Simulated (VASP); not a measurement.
Given:

```
CELL_PARAMETERS angstrom
      2.03971    -3.53288     0.00000
      2.03971     3.53288     0.00000
      0.00000     0.00000     5.59614
ATOMIC_POSITIONS crystal
  Mn 0.00000 0.00000 0.50000
  Mn 0.00000 0.00000 0.00000
  Sb 0.33333 0.66667 0.25000
  Sb 0.66667 0.33333 0.75000
```
Starting moments (μB, in the order of the record's atoms Mn Mn Sb Sb): 3.2 3.2 -0.1 -0.1.

Method: PBE GGA, VASP's PBE PAW potentials (set 64) (plane waves; VASP 6.6.1). Run with 480 eV cut-off, 8×8×6 Γ-centred mesh, first-order Methfessel-Paxton smearing of 0.10 eV, potentials Mn_pv Sb.

Energy and stress use the plane-wave basis of the starting cell.

**Question.** The ions, cell shape and volume at an external pressure of 10.0 GPa are relaxed. Give the cell that the relaxation ends in.

**Answer.** 
```
CELL_PARAMETERS angstrom
      1.95788    -3.39115     0.00000
      1.95788     3.39115     0.00000
      0.00000     0.00000     5.35408
ATOMIC_POSITIONS crystal
  Mn 0.00000 0.00000 0.50000
  Mn 0.00000 0.00000 0.00000
  Sb 0.33333 0.66667 0.25000
  Sb 0.66667 0.33333 0.75000
```
Space group P6_3/mmc (194), at a tolerance of 0.03 Å. The cell ends with 5.20 μB, on the sites 2.63 2.63 -0.10 -0.10 μB.

**Question.** How do energy and volume change from the first to the last step?

**Answer.** The energy (σ→0) changes by +69.8 meV/atom and the volume by -11.8 %, in 8 ionic steps.

The compound is MnSb in the NiAs type structure. This run relaxes it under an external pressure of 10 GPa. Symmetry was kept, so distortions that lower it aren't found.
